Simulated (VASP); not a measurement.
# P in VASP: a series of runs

Runs on P. Level: HSE06. Tasks: single point.

All numbers are computed with VASP 6.6.1; they aren't measurements. Logs are shortened: lines on timing, memory, paths and dates and some standing lists are left out, and cuts for length are marked.

## 1. The cell of the first run

The cell holds a slab with vacuum, 2 atoms: a = 3.330 Å, b = 3.293 Å, c = 25.700 Å, α = 90.00°, β = 90.00°, γ = 120.37°.

## 2. Single point, HSE06 (uniaxial x strain +1.5%)

Contents of POSCAR:

```
P
1.0
    3.3299808017      0.0000000000      0.0000000000
   -1.6649904009      2.8412295255      0.0000000000
    0.0000000000      0.0000000000     25.7000000000
P
2
Direct
    0.3330077456      0.6660154911      0.4759989159
    0.6669922544      0.3339845089      0.5240010841
```

Contents of INCAR.step1:

```
SYSTEM = P
ALGO = Normal
DIPOL = 0.5 0.5 0.500
EDIFF = 1E-5
ENCUT = 520
GGA = PE
IDIPOL = 3
ISIF = 2
ISMEAR = 0
LASPH = .True.
LCHARG = .False.
LDIPOL = .True.
LREAL = .False.
LUSENCCL = .False.
LWAVE = .True.
NBANDS = 12
NELM = 80
PREC = Accurate
SIGMA = 0.01
```

Contents of INCAR.step2:

```
SYSTEM = P
ALGO = Normal
DIPOL = 0.5 0.5 0.500
EDIFF = 1E-6
ENCUT = 520
GGA = PE
HFSCREEN = 0.2079
IDIPOL = 3
ISIF = 2
ISMEAR = 0
ISTART = 1
LASPH = .True.
LCHARG = .False.
LDIPOL = .True.
LHFCALC = .True.
LREAL = .False.
LUSENCCL = .False.
LWAVE = .False.
NBANDS = 12
NELM = 80
PREC = Accurate
PRECFOCK = Normal
SIGMA = 0.01
```

Contents of KPOINTS:

```
k-points
0
Gamma
  6 6 1
  0 0 0
```

Potentials or basis: VASP PAW PBE potentials, release 64 (P).

Command:

```bash
$ cat potpaw_PBE.64/P/POTCAR > POTCAR
$ cp INCAR.step1 INCAR
$ mpirun -np 1 vasp_std > vasp.out
$ cp INCAR.step2 INCAR
$ mpirun -np 1 vasp_std > vasp.out
```

OUTCAR:

```text
SYSTEM = P
   EDIFF = 1E-6
   ENCUT = 520
   GGA = PE
   HFSCREEN = 0.2079
   ISIF = 2
   ISMEAR = 0
   ISTART = 1
   LASPH = .True.
   LHFCALC = .True.
   LREAL = .False.
   NELM = 80
   PREC = Accurate
   PRECFOCK = Normal

 ion  position               nearest neighbor table
   1  0.333  0.666  0.476-   2 2.26   2 2.28   2 2.28
   2  0.667  0.334  0.524-   1 2.26   1 2.28   1 2.28

  Warning from LATTYP: Monoclinic adjustment (A1->A3, A2->A1, A3->A2)!
  LATTYP: Found a base centered orthorhombic cell.
 ALAT       =     3.3299808017
 B/A-ratio  =     1.7064539976
 C/A-ratio  =     7.7177622126

  Lattice vectors:

 A1 = (   1.6649904009,  -2.8412295255,   0.0000000000)
 A2 = (   1.6649904008,   2.8412295255,   0.0000000000)
 A3 = (   0.0000000000,   0.0000000000,  25.7000000000)

Analysis of symmetry for initial positions (statically):
=====================================================================
 Subroutine PRICEL returns:
 Original cell was already a primitive cell.

 Routine SETGRP: Setting up the symmetry group for a
 base centered orthorhombic supercell.

 Subroutine GETGRP returns: Found  4 space group operations
 (whereof  4 operations were pure point group operations)
 out of a pool of  8 trial point group operations.

The static configuration has the point symmetry C_2h.

Analysis of symmetry for dynamics (positions and initial velocities):
=====================================================================
 Subroutine PRICEL returns:
 Original cell was already a primitive cell.

 Routine SETGRP: Setting up the symmetry group for a
 base centered orthorhombic supercell.

 Subroutine GETGRP returns: Found  4 space group operations
 (whereof  4 operations were pure point group operations)
 out of a pool of  8 trial point group operations.

The dynamic configuration has the point symmetry C_2h.

 Subroutine INISYM returns: Found  4 space group operations
 (whereof  4 operations are pure point group operations),
 and found     1 'primitive' translations

----------------------------------------------------------------------------------------

                                     Primitive cell

  volume of cell :     243.1539

  direct lattice vectors                    reciprocal lattice vectors
     3.329980802  0.000000000  0.000000000     0.300302032  0.175980151 -0.000000000
    -1.664990401  2.841229526  0.000000000     0.000000000  0.351960301  0.000000000
     0.000000000  0.000000000 25.700000000     0.000000000 -0.000000000  0.038910506

  length of vectors
     3.329980802  3.293141092 25.700000000     0.348066551  0.351960301  0.038910506

  position of ions in fractional coordinates (direct lattice)
     0.333007746  0.666015491  0.475998916
     0.666992254  0.333984509  0.524001084

  ion indices of the primitive-cell ions
   primitive index   ion index
                 1           1
                 2           2

----------------------------------------------------------------------------------------

 KPOINTS: k-points

Automatic generation of k-mesh.
 Grid dimensions read from file:
 generate k-points for:    6    6    1

 Generating k-lattice:

  Cartesian coordinates                     Fractional coordinates (reciprocal lattice)
     0.050050339  0.029330025 -0.000000000     0.166666667  0.000000000  0.000000000
     0.000000000  0.058660050  0.000000000     0.000000000  0.166666667  0.000000000
     0.000000000 -0.000000000  0.038910506     0.000000000  0.000000000  1.000000000

  Length of vectors
     0.058011092  0.058660050  0.038910506

  Shift w.r.t. Gamma in fractional coordinates (k-lattice)
     0.000000000  0.000000000  0.000000000

 Subroutine IBZKPT returns following result:
 ===========================================

 Found     13 irreducible k-points:

 Following reciprocal coordinates:
            Coordinates               Weight
  0.000000  0.000000  0.000000      1.000000
  0.166667  0.000000  0.000000      4.000000
  0.333333  0.000000  0.000000      4.000000
  0.500000  0.000000  0.000000      2.000000
  0.000000  0.166667  0.000000      2.000000
  0.166667  0.166667  0.000000      4.000000
  0.333333  0.166667  0.000000      4.000000
  0.500000  0.166667  0.000000      4.000000
 -0.333333  0.166667  0.000000      2.000000
  0.000000  0.333333  0.000000      2.000000
  0.166667  0.333333  0.000000      4.000000
  0.333333  0.333333  0.000000      2.000000
  0.000000  0.500000  0.000000      1.000000
   k-points           NKPTS =     13   k-points in BZ     NKDIM =     36   number of bands    NBANDS=     12
   number of dos      NEDOS =    301   number of ions     NIONS =      2
   total plane-waves  NPLWV = 129024
   dimension x,y,z NGX =    28 NGY =   24 NGZ =  192
   dimension x,y,z NGXF=    56 NGYF=   48 NGZF=  384
   ions per type =               2
   NGX,Y,Z   is equivalent  to a cutoff of  13.98, 12.12, 12.42 a.u.
   NGXF,Y,Z  is equivalent  to a cutoff of  27.96, 24.23, 24.84 a.u.
 SYSTEM =  P
   PREC   = accura    normal or accurate (medium, high low for compatibility)
   ISTART =      1    job   : 0-new  1-cont  2-samecut
   ICHARG =      0    charge: 1-file 2-atom 10-const
   ISPIN  =      1    spin polarized calculation?
   LNONCOLLINEAR =      F non collinear calculations
   LSORBIT =      F    spin-orbit coupling
   LASPH  =      T    aspherical Exc in radial PAW
   ENCUT  =  520.0 eV  38.22 Ry    6.18 a.u.   6.19  6.12 47.78*2*pi/ulx,y,z
   NELM   =     80;   NELMIN=  2; NELMDL=  0     # of ELM steps
   EDIFF  = 0.1E-05   stopping-criterion for ELM
   LREAL  =      F    real-space projection
   EDIFFG = 0.1E-04   stopping-criterion for IOM
   NSW    =      0    number of steps for IOM
   IBRION =     -1    ionic relax: 0-MD 1-quasi-New 2-CG
   NFREE  =      0    steps in history (QN), initial steepest desc. (CG)
   ISIF   =      2    stress and relaxation
   ISYM   =      3    0-nonsym 1-usesym 2-fastsym
   POTIM  = 0.5000    time-step for ionic-motion
   TEBEG  =    0.0;   TEEND  =   0.0 temperature during run
   PSTRESS=    0.0 pullay stress
   NELECT =      10.0000    total number of electrons
   NUPDOWN=      -1.0000    fix difference up-down
   EMIN   =  10.00;   EMAX   =-10.00  energy-range for DOS
   EFERMI =   0.00;   METHOD = LEGACY
   ISMEAR =     0;   SIGMA  =   0.01  broadening in eV -4-tet -1-fermi 0-gaus
   EFERMI_NEDOS =   21; number of points for ismear=-14 and -15
   IALGO  =     38    algorithm
   IMIX   =      1    mixing-type and parameters
     AMIX     =   0.40;   BMIX     =  1.00
     AMIX_MAG =   1.60;   BMIX_MAG =  1.00
  volume/ion in A,a.u.               =     121.58       820.44
  Fermi-wavevector in a.u.,A,eV,Ry     =   0.565086  1.067857  4.344640  0.319322
  Thomas-Fermi vector in A             =   1.602917
   LORBIT       =      0    0 simple, 1 ext, 2 COOP (PROOUT), +10 PAW based schemes
   GGA     = PE    functional components
   LHFCALC =     T    Hartree Fock is set to
   PRECFOCK=normal    Normal, Fast or Accurate (Low or Medium for compatibility)
   ENCUT4O =  -1.0   cutoff for four orbital integrals eV
   NKREDX  =     1    reduce k-point grid by
   NKREDY  =     1    reduce k-point grid by
   NKREDZ  =     1    reduce k-point grid by
   AEXX    =    0.2500 exact exchange contribution
   HFSCREEN=    0.2079 screening length (either q_TF or 0.3 A-1)
   HFSCREENC=   0.2079 screening length for correlation (either q_TF or 0.3 A-1)
   ENCUTFOCK=  -1.0 apply spherical cutoff to Coloumb kernel
   IVDW    =     0    specifies the selected vdW correction
   LEPSILON=     F    determine dielectric tensor
   LRPA    =     F    only Hartree local field effects (RPA)
 non-spin polarized calculation
 Gauss-broadening in eV      SIGMA  =   0.01
  energy-cutoff  :      520.00
  volume of cell :      243.15
 maximum number of plane-waves:      6584
 NGX is ok and might be reduce to    28
  NGX = 20; NGY = 20; NGZ =150

 number of electron       9.9999999 magnetization

 dipolmoment           0.000000      0.000000     -0.000000 electrons x Angstroem

 Free energy of the ion-electron system (eV)
  ---------------------------------------------------
  ext. energy  EPLUGINS =         0.00000000
  ---------------------------------------------------
  free energy    TOTEN  =       -12.80865573 eV

  energy without entropy =      -12.80865573  energy(sigma->0) =      -12.80865573

 E-fermi :  -4.8038     XC(G=0):  -1.6864

 val. band max:       -4.8923605478   @ k =   0.1667   0.1667   0.0000
 cond. band min:      -2.2863756352   @ k =   0.0000   0.3333   0.0000
 fundamental gap:      2.6059849126
 Fermi energy:        -4.8037554181

 k-point     1 :       0.0000    0.0000    0.0000
  band No.  band energies     occupation
      1     -20.3435      2.00000
      2     -11.9615      2.00000
      3      -5.2689      2.00000
      4      -5.1361      2.00000
      5      -5.0036      2.00000
      6      -0.3477      0.00000
      7      -0.1577      0.00000
      8       0.0801      0.00000
      9       1.1879      0.00000
     10       1.6585      0.00000
     11       2.0439      0.00000
     12       2.3234      0.00000

 k-point     2 :       0.1667    0.0000    0.0000
  band No.  band energies     occupation
      1     -19.8667      2.00000
      2     -11.7076      2.00000
      3      -7.7056      2.00000
      4      -5.8445      2.00000
      5      -5.0378      2.00000
      6      -1.1074      0.00000
      7       0.9642      0.00000
      8       1.5536      0.00000
      9       1.7920      0.00000
     10       2.2426      0.00000
     11       2.5580      0.00000
     12       2.8292      0.00000
[... 136 lines left out ...]
 k-point    12 :       0.3333    0.3333    0.0000
  band No.  band energies     occupation
      1     -15.5606      2.00000
      2     -15.4330      2.00000
      3     -10.6080      2.00000
      4      -6.8254      2.00000
      5      -6.7670      2.00000
      6      -1.8526      0.00000
      7       1.6603      0.00000
      8       1.7371      0.00000
      9       4.3843      0.00000
     10       5.7838      0.00000
     11       6.0312      0.00000
     12       6.2088      0.00000

 k-point    13 :       0.0000    0.5000    0.0000
  band No.  band energies     occupation
      1     -16.8904      2.00000
      2     -14.7195      2.00000
      3      -8.2998      2.00000
      4      -7.5106      2.00000
      5      -6.2767      2.00000
      6      -2.2361      0.00000
      7      -0.4452      0.00000
      8       1.4082      0.00000
      9       2.5577      0.00000
     10       5.6387      0.00000
     11       5.6781      0.00000
     12       6.0740      0.00000

------------------------ aborting loop because EDIFF is reached ----------------------------------------

 vacuum level on the upper side and lower side of the slab       (xc-potential included)         0.000         0.000

  FORCE on cell =-STRESS in cart. coord.  units (eV):
  Direction    XX          YY          ZZ          XY          YZ          ZX
  --------------------------------------------------------------------------------------
  -------------------------------------------------------------------------------------
  Total       -1.3016096     -0.6752407     -0.7009403      0.0000000     -0.0030287      0.0000000
  in kB       -8.5765013     -4.4492624     -4.6186011      0.0000000     -0.0199563      0.0000000
  external PRESSURE =      -5.8814549 kB  Pullay stress =       0.0000000 kB

 VOLUME and BASIS-vectors are now :
 -----------------------------------------------------------------------------
  energy-cutoff  :      520.00
  volume of cell :      243.15
      direct lattice vectors                 reciprocal lattice vectors
     3.329980802  0.000000000  0.000000000     0.300302032  0.175980151 -0.000000000
    -1.664990401  2.841229526  0.000000000     0.000000000  0.351960301  0.000000000
     0.000000000  0.000000000 25.700000000     0.000000000 -0.000000000  0.038910506

 POSITION                                       TOTAL-FORCE (eV/Angst)
 -----------------------------------------------------------------------------------
      0.00000      1.89230     12.23317        -0.000000      0.002448      0.555800
      1.66499      0.94893     13.46683         0.000000     -0.002448     -0.555800
 -----------------------------------------------------------------------------------
    total drift:                               -0.000001      0.000001     -0.000001

  FREE ENERGIE OF THE ION-ELECTRON SYSTEM (eV)
  ---------------------------------------------------
  free  energy   TOTEN  =       -12.8086557271 eV

  energy  without entropy=      -12.8086557271  energy(sigma->0) =      -12.80865573

 vacuum level on the upper side and lower side of the slab         1.787         1.787
```

Wall time 9.1 min (1 × NVIDIA H100 80GB with 1 thread of AMD EPYC 7R13 (Zen 3), shared host); peak memory 1.3 GiB.

Results:

```
Free energy            : -12.8087 eV
Largest force          : 0.556 eV/Å
Band gap on the k mesh : 2.61 eV (least direct gap 2.87 eV)
```

Forces in eV/Å, atoms in the order of the input:
```
P    0.000  0.002  0.556
P    0.000 -0.002 -0.556
```

Levels at points of the mesh, in eV from the valence-band top:
```csv
k point,band 1,band 2,band 3,band 4,band 5,band 6,band 7,band 8,band 9,band 10
"(0.00, 0.00, 0.00)",-15.45,-7.07,-0.38,-0.24,-0.11,4.54,4.73,4.97,6.08,6.55
"(0.50, 0.00, 0.00)",-12.13,-9.83,-3.45,-2.41,-1.43,2.87,4.43,6.47,7.39,10.47
"(0.00, 0.50, 0.00)",-12.00,-9.83,-3.41,-2.62,-1.38,2.66,4.45,6.30,7.45,10.53
```

Caveat: the cell differs from its parent crystal (uniaxial x strain +1.5%); the PAW data sets were made with another functional, which shifts forces and pressure a little.

## 3. Single point, HSE06 (uniaxial y strain +3.0%)

Contents of POSCAR:

```
P
1.0
    3.2807692627      0.0000000000      0.0000000000
   -1.6403846314      2.9264664112      0.0000000000
    0.0000000000      0.0000000000     25.7000000000
P
2
Direct
    0.3339049278      0.6678098557      0.4760952524
    0.6660950722      0.3321901443      0.5239047476
```

Contents of INCAR.step1:

```
PREC = Accurate ; ENCUT = 520
EDIFF = 1E-5 ; ISMEAR = 0
SIGMA = 0.01 ; LREAL = F
LASPH = T ; NELM = 80
ALGO = Normal ; ISIF = 2
LWAVE = T ; LCHARG = F
LDIPOL = T ; IDIPOL = 3
DIPOL = 0.5 0.5 0.500 ; NBANDS = 12
GGA = PE ; LUSENCCL = F
```

Contents of INCAR.step2:

```
PREC = Accurate ; ENCUT = 520
EDIFF = 1E-6 ; ISMEAR = 0
SIGMA = 0.01 ; LREAL = F
LASPH = T ; NELM = 80
ALGO = Normal ; ISIF = 2
LWAVE = F ; LCHARG = F
LDIPOL = T ; IDIPOL = 3
DIPOL = 0.5 0.5 0.500 ; GGA = PE
LHFCALC = T ; HFSCREEN = 0.2079
PRECFOCK = Normal ; NBANDS = 12
ISTART = 1 ; LUSENCCL = F
```

Contents of KPOINTS:

```
Automatic mesh
0
Gamma
  6 6 1
```

Potentials or basis: VASP PAW PBE potentials, release 64 (P).

Command:

```bash
$ cat potpaw_PBE.64/P/POTCAR > POTCAR
$ cp INCAR.step1 INCAR
$ mpirun -np 1 vasp_std > vasp.out
$ cp INCAR.step2 INCAR
$ mpirun -np 1 vasp_std > vasp.out
```

Wall time 9.1 min (1 × NVIDIA H100 80GB with 1 thread of AMD EPYC 7R13 (Zen 3), shared host); peak memory 1.3 GiB.

It converged, with:

| Item | Value |
| --- | --- |
| Free energy | -12.7872 eV |
| Largest force | 0.546 eV/Å |
| Band gap on the k mesh | 2.52 eV (least direct gap 2.84 eV) |

Forces on the atoms (eV/Å):
```
P    0.000 -0.015  0.545
P    0.000  0.015 -0.545
```

Levels at points of the mesh, in eV from the valence-band top:
| k point | band 2 | band 3 | band 4 | band 5 | band 6 | band 7 | band 8 | band 9 |
| --- | --- | --- | --- | --- | --- | --- | --- | --- |
| (0.00, 0.00, 0.00) | -7.05 | -0.50 | -0.31 | -0.19 | 4.10 | 4.75 | 4.84 | 6.04 |
| (0.50, 0.00, 0.00) | -9.85 | -3.44 | -2.71 | -1.40 | 2.56 | 4.43 | 6.18 | 7.43 |
| (0.00, 0.50, 0.00) | -9.85 | -3.52 | -2.30 | -1.50 | 2.98 | 4.39 | 6.51 | 7.31 |

Caveat: the cell differs from its parent crystal (uniaxial y strain +3.0%); the PAW data sets were made with another functional, which shifts forces and pressure a little.
